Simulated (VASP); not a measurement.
# LuSe (I4/mmm) in VASP: notebook

Runs on LuSe. Level: PBEsol. Tasks: single point.

Everything below comes from runs of VASP 6.6.1. Logs are shortened: lines on timing, memory, paths and dates and some standing lists are left out, and cuts for length are marked.

**1. The cell of the first run**

Symmetry: I4/mmm, No. 139, tetragonal system. Conventional cell: a = 3.751 Å, b = 3.751 Å, c = 5.595 Å, α = 90.00°, β = 90.00°, γ = 90.00°. Lu (site symmetry 4/mmm) has 6 Se at 2.65 to 2.80 Å within 3.5 Å. Within 3.5 Å of Se (site symmetry 4/mmm) lie 6 Lu at 2.65 to 2.80 Å.

**2. Single point, PBEsol (19.68 Å³/atom)**

Input file INCAR:

```
  PREC = Accurate
  ENCUT = 520
  EDIFF = 1E-6
  ISMEAR = 0
  SIGMA = 0.15
  LREAL = F
  LASPH = T
  NELM = 60
  ALGO = Normal
  ISIF = 2
  LWAVE = F
  LCHARG = T
  GGA = PS
  LELF = T
  LVHAR = T
  NBANDS = 22
```

Input file KPOINTS:

```
regular mesh
0
Gamma
  16 16 16
```

Input file POSCAR:

```
LuSe
1.0
    0.0000000000      2.6520101008      2.7976054554
    2.6520101008      0.0000000000      2.7976054554
    2.6520101008      2.6520101008      0.0000000000
Lu Se
1 1
Direct
    0.5000000000      0.5000000000      0.5000000000
    0.0000000000      0.0000000000      0.0000000000
```

Potentials or basis: VASP PAW PBE potentials, release 64 (Lu, Se).

Started as:

```sh
$ cat potpaw_PBE.64/Lu/POTCAR potpaw_PBE.64/Se/POTCAR > POTCAR
$ mpirun -np 1 vasp_std > vasp.out
```

OUTCAR:

```text
PREC = Accurate
   ENCUT = 520
   EDIFF = 1E-6
   ISMEAR = 0
   LREAL = F
   LASPH = T
   NELM = 60
   ISIF = 2
   GGA = PS

 ion  position               nearest neighbor table
   1  0.500  0.500  0.500-   2 2.65   2 2.65   2 2.65   2 2.65   2 2.80   2 2.80
   2  0.000  0.000  0.000-   1 2.65   1 2.65   1 2.65   1 2.65   1 2.80   1 2.80

  LATTYP: Found a body centered tetragonal cell.
 ALAT       =     3.7505086521
 C/A-ratio  =     1.4918538870

  Lattice vectors:

 A1 = (  -2.6520101008,   0.0000000000,   2.7976054554)
 A2 = (   2.6520101008,   0.0000000000,   2.7976054554)
 A3 = (   0.0000000000,   2.6520101008,  -2.7976054554)

Analysis of symmetry for initial positions (statically):
=====================================================================
 Subroutine PRICEL returns:
 Original cell was already a primitive cell.

 Routine SETGRP: Setting up the symmetry group for a
 body centered tetragonal supercell.

 Subroutine GETGRP returns: Found 16 space group operations
 (whereof 16 operations were pure point group operations)
 out of a pool of 16 trial point group operations.

The static configuration has the point symmetry D_4h.

Analysis of symmetry for dynamics (positions and initial velocities):
=====================================================================
 Subroutine PRICEL returns:
 Original cell was already a primitive cell.

 Routine SETGRP: Setting up the symmetry group for a
 body centered tetragonal supercell.

 Subroutine GETGRP returns: Found 16 space group operations
 (whereof 16 operations were pure point group operations)
 out of a pool of 16 trial point group operations.

The dynamic configuration has the point symmetry D_4h.

 Subroutine INISYM returns: Found 16 space group operations
 (whereof 16 operations are pure point group operations),
 and found     1 'primitive' translations

----------------------------------------------------------------------------------------

                                     Primitive cell

  volume of cell :      39.3520

  direct lattice vectors                    reciprocal lattice vectors
     0.000000000  2.652010101  2.797605455    -0.188536235  0.188536235  0.178724273
     2.652010101  0.000000000  2.797605455     0.188536235 -0.188536235  0.178724273
     2.652010101  2.652010101  0.000000000     0.188536235  0.188536235 -0.178724273

[... 73 lines left out ...]
 SYSTEM =  unknown system
   PREC   = accura    normal or accurate (medium, high low for compatibility)
   ISTART =      0    job   : 0-new  1-cont  2-samecut
   ICHARG =      2    charge: 1-file 2-atom 10-const
   ISPIN  =      1    spin polarized calculation?
   LNONCOLLINEAR =      F non collinear calculations
   LSORBIT =      F    spin-orbit coupling
   LASPH  =      T    aspherical Exc in radial PAW
   ENCUT  =  520.0 eV  38.22 Ry    6.18 a.u.   7.17  7.17  6.97*2*pi/ulx,y,z
   NELM   =     60;   NELMIN=  2; NELMDL= -5     # of ELM steps
   EDIFF  = 0.1E-05   stopping-criterion for ELM
   LREAL  =      F    real-space projection
   EDIFFG = 0.1E-04   stopping-criterion for IOM
   NSW    =      0    number of steps for IOM
   IBRION =     -1    ionic relax: 0-MD 1-quasi-New 2-CG
   NFREE  =      0    steps in history (QN), initial steepest desc. (CG)
   ISIF   =      2    stress and relaxation
   ISYM   =      2    0-nonsym 1-usesym 2-fastsym
   POTIM  = 0.5000    time-step for ionic-motion
   TEBEG  =    0.0;   TEEND  =   0.0 temperature during run
   PSTRESS=    0.0 pullay stress
   NELECT =      31.0000    total number of electrons
   NUPDOWN=      -1.0000    fix difference up-down
   EMIN   =  10.00;   EMAX   =-10.00  energy-range for DOS
   EFERMI =   0.00;   METHOD = LEGACY
   ISMEAR =     0;   SIGMA  =   0.15  broadening in eV -4-tet -1-fermi 0-gaus
   EFERMI_NEDOS =   21; number of points for ismear=-14 and -15
   IALGO  =     38    algorithm
   IMIX   =      4    mixing-type and parameters
     AMIX     =   0.40;   BMIX     =  1.00
     AMIX_MAG =   1.60;   BMIX_MAG =  1.00
  volume/ion in A,a.u.               =      19.68       132.78
  Fermi-wavevector in a.u.,A,eV,Ry     =   1.511958  2.857187 31.103159  2.286018
  Thomas-Fermi vector in A             =   2.621946
   LORBIT       =      0    0 simple, 1 ext, 2 COOP (PROOUT), +10 PAW based schemes
   GGA     = PS    functional components
   LHFCALC =     F    Hartree Fock is set to
   AEXX    =    0.0000 exact exchange contribution
   IVDW    =     0    specifies the selected vdW correction
   LEPSILON=     F    determine dielectric tensor
   LRPA    =     F    only Hartree local field effects (RPA)
 non-spin polarized calculation
 Gauss-broadening in eV      SIGMA  =   0.15
  energy-cutoff  :      520.00
  volume of cell :       39.35
 maximum number of plane-waves:      1074
 NGX is ok and might be reduce to    30
   NGX = 15   NGY = 15   NGZ = 13

 number of electron      31.0000000 magnetization

 Free energy of the ion-electron system (eV)
  ---------------------------------------------------
  ext. energy  EPLUGINS =         0.00000000
  ---------------------------------------------------
  free energy    TOTEN  =       -11.86052827 eV

  energy without entropy =      -11.85068401  energy(sigma->0) =      -11.85560614

 E-fermi :   6.4067     XC(G=0): -11.7415

 val. band max:        6.4042571419   @ k =   0.4375   0.1875   0.0625
 cond. band min:       6.4098063106   @ k =  -0.1250   0.1875   0.0625
 fundamental gap:      0.0055491687
 Fermi energy:         6.4066923339

 k-point     1 :       0.0000    0.0000    0.0000
  band No.  band energies     occupation
      1     -50.6569      2.00000
      2     -21.3546      2.00000
      3     -21.3546      2.00000
      4     -21.3446      2.00000
      5      -9.8779      2.00000
      6       0.3284      2.00000
[... 589 lines left out ...]
     21       8.9366      0.00000
     22      13.6476      0.00000

 [... further k-points ...]
[... 5 lines left out ...]
  --------------------------------------------------------------------------------------
  -------------------------------------------------------------------------------------
  Total        3.9467641      3.9467641      0.0820545      0.0000000      0.0000000      0.0000000
  in kB      160.6885531    160.6885531      3.3407675      0.0000000      0.0000000      0.0000000
  external PRESSURE =     108.2392912 kB  Pullay stress =       0.0000000 kB

 VOLUME and BASIS-vectors are now :
 -----------------------------------------------------------------------------
  energy-cutoff  :      520.00
  volume of cell :       39.35
      direct lattice vectors                 reciprocal lattice vectors
     0.000000000  2.652010101  2.797605455    -0.188536235  0.188536235  0.178724273
     2.652010101  0.000000000  2.797605455     0.188536235 -0.188536235  0.178724273
     2.652010101  2.652010101  0.000000000     0.188536235  0.188536235 -0.178724273

 POSITION                                       TOTAL-FORCE (eV/Angst)
 -----------------------------------------------------------------------------------
      2.65201      2.65201      2.79761         0.000000      0.000000     -0.000000
      0.00000      0.00000      0.00000         0.000000      0.000000      0.000000
 -----------------------------------------------------------------------------------
    total drift:                                0.000000     -0.000000      0.000000

  FREE ENERGIE OF THE ION-ELECTRON SYSTEM (eV)
  ---------------------------------------------------
  free  energy   TOTEN  =       -11.8605282653 eV

  energy  without entropy=      -11.8506840143  energy(sigma->0) =      -11.85560614
```

OSZICAR:

```text
N       E                     dE             d eps       ncg     rms          rms(c)
DAV:   1     0.140586885203E+03    0.14059E+03   -0.12438E+04 20442   0.439E+03
DAV:   2     0.162661599961E+01   -0.13896E+03   -0.13160E+03 17444   0.493E+02
DAV:   3    -0.115359059580E+02   -0.13163E+02   -0.12932E+02 21404   0.890E+01
DAV:   4    -0.120619598571E+02   -0.52605E+00   -0.52137E+00 21406   0.149E+01
DAV:   5    -0.120779434810E+02   -0.15984E-01   -0.15976E-01 20456   0.238E+00    0.667E+00
DAV:   6    -0.118958892853E+02    0.18205E+00   -0.40672E-01 26518   0.271E+01    0.377E+00
DAV:   7    -0.118633535349E+02    0.32536E-01   -0.15389E-01 23542   0.378E+00    0.103E+00
DAV:   8    -0.118605628308E+02    0.27907E-02   -0.12343E-02 25642   0.219E+00    0.155E-01
DAV:   9    -0.118604931943E+02    0.69637E-04   -0.13000E-03 24164   0.494E-01    0.732E-02
DAV:  10    -0.118605283616E+02   -0.35167E-04   -0.10881E-04 23996   0.173E-01    0.207E-02
DAV:  11    -0.118605282597E+02    0.10191E-06   -0.12114E-05 26150   0.783E-02    0.541E-03
DAV:  12    -0.118605282653E+02   -0.55934E-08   -0.15046E-06 14724   0.113E-02
   1 F= -.11860528E+02 E0= -.11855606E+02  d E =-.984425E-02
```

stdout:

```text
POSCAR found type information on POSCAR LuSe
 POSCAR found :  2 types and       2 ions
 scaLAPACK will be used
 -----------------------------------------------------------------------------
|                                                                             |
|                                                                             |
|     You enforced a specific xc type in the INCAR file but a different       |
|     I HOPE YOU KNOW WHAT YOU ARE DOING!                                     |
|                                                                             |
 -----------------------------------------------------------------------------

 LDA part: xc-table for (Slater+PW92), standard interpolation
 POSCAR, INCAR and KPOINTS ok, starting setup
 FFT: planning ... GRIDC
 FFT: planning ... GRID_SOFT
 FFT: planning ... GRID
 WAVECAR not read
 entering main loop
```

It took 2.2 min on 1 thread of Intel Xeon 6975P-C (Granite Rapids), shared host; peak memory 0.44 GiB.

Results:

| Quantity | Value |
| --- | --- |
| Free energy | -11.8605 eV |
| Pressure | 10.8 GPa |
| Band gap on the k mesh | zero (an odd number of electrons rules out a gap without spin polarisation) |

Levels at points of the mesh, in eV from the Fermi level:
```tsv
k point	band 12	band 13	band 14	band 15	band 16	band 17	band 18	band 19	band 20	band 21
(0.00, 0.00, 0.00)	-5.82	-2.87	-2.67	-2.67	-0.72	-0.17	-0.17	0.12	0.86	1.50
(0.50, 0.00, 0.00)	-5.82	-5.82	-5.46	-5.43	1.80	2.88	2.93	3.13	5.69	6.33
(0.50, 0.50, 0.00)	-5.86	-5.83	-3.73	-3.73	-2.76	1.79	2.01	4.20	4.20	4.82
(0.50, 0.00, 0.50)	-5.85	-5.82	-4.04	-4.03	-2.76	1.48	2.32	3.87	4.40	5.07
```

Caveat: the stress differs along the axes, from 0 to 16 GPa; the PAW data sets were made with another functional, which shifts forces and pressure a little; spin-orbit coupling is left out, which moves the levels of the heavy elements; an odd number of electrons without spin polarisation forces a metal; a magnetic or distorted state may lie lower.

**3. Single point, PBEsol (20.25 Å³/atom)**

This run uses another cell than the first one, of 20.25 Å³/atom.

Input file INCAR:

```
  ALGO = Normal
  EDIFF = 1E-7
  ENCUT = 520
  GGA = PS
  ISIF = 2
  ISMEAR = 0
  LASPH = T
  LCHARG = F
  LREAL = F
  LWAVE = F
  NBANDS = 22
  NELM = 60
  PREC = Accurate
  SIGMA = 0.15
```

Input file KPOINTS:

```
k-points
0
Gamma
  16 16 16
```

Input file POSCAR:

```
LuSe
1.0
    0.0000000000      2.7499620839      2.6773630849
    2.7499620839      0.0000000000      2.6773630849
    2.7499620839      2.7499620839      0.0000000000
Lu Se
1 1
Direct
    0.5000000000      0.5000000000      0.5000000000
    0.0000000000      0.0000000000      0.0000000000
```

Potentials or basis: VASP PAW PBE potentials, release 64 (Lu, Se).

Started as:

```sh
$ cat potpaw_PBE.64/Lu/POTCAR potpaw_PBE.64/Se/POTCAR > POTCAR
$ mpirun -np 1 vasp_std > vasp.out
```

Run time: 2.5 min. Hardware: 1 thread of Intel Xeon 6975P-C (Granite Rapids), shared host; peak memory 0.45 GiB.

Results (log left out):

```yaml
Free_energy: -11.9719 eV
Pressure: 6.5 GPa
Band_gap_on_the_k_mesh: zero (an odd number of electrons rules out a gap without spin polarisation)
```

Stress tensor (GPa, compression positive):
```
 3.95  0.00  0.00
 0.00  3.95  0.00
 0.00  0.00 11.69
```

Levels at points of the mesh, in eV from the Fermi level:
```
           k point  band 14  band 15  band 16  band 17  band 18  band 19
(0.00, 0.00, 0.00)    -2.83    -2.73    -0.40    -0.40    -0.14     0.48
(0.50, 0.00, 0.00)    -5.35    -5.35     1.75     2.80     2.88     2.96
(0.50, 0.50, 0.00)    -4.08    -4.08    -2.66     1.43     2.15     4.04
(0.50, 0.00, 0.50)    -3.93    -3.92    -2.65     1.47     2.09     3.97
```

Caveat: the stress differs along the axes, from 4 to 12 GPa; the PAW data sets were made with another functional, which shifts forces and pressure a little; spin-orbit coupling is left out, which moves the levels of the heavy elements; an odd number of electrons without spin polarisation forces a metal; a magnetic or distorted state may lie lower.
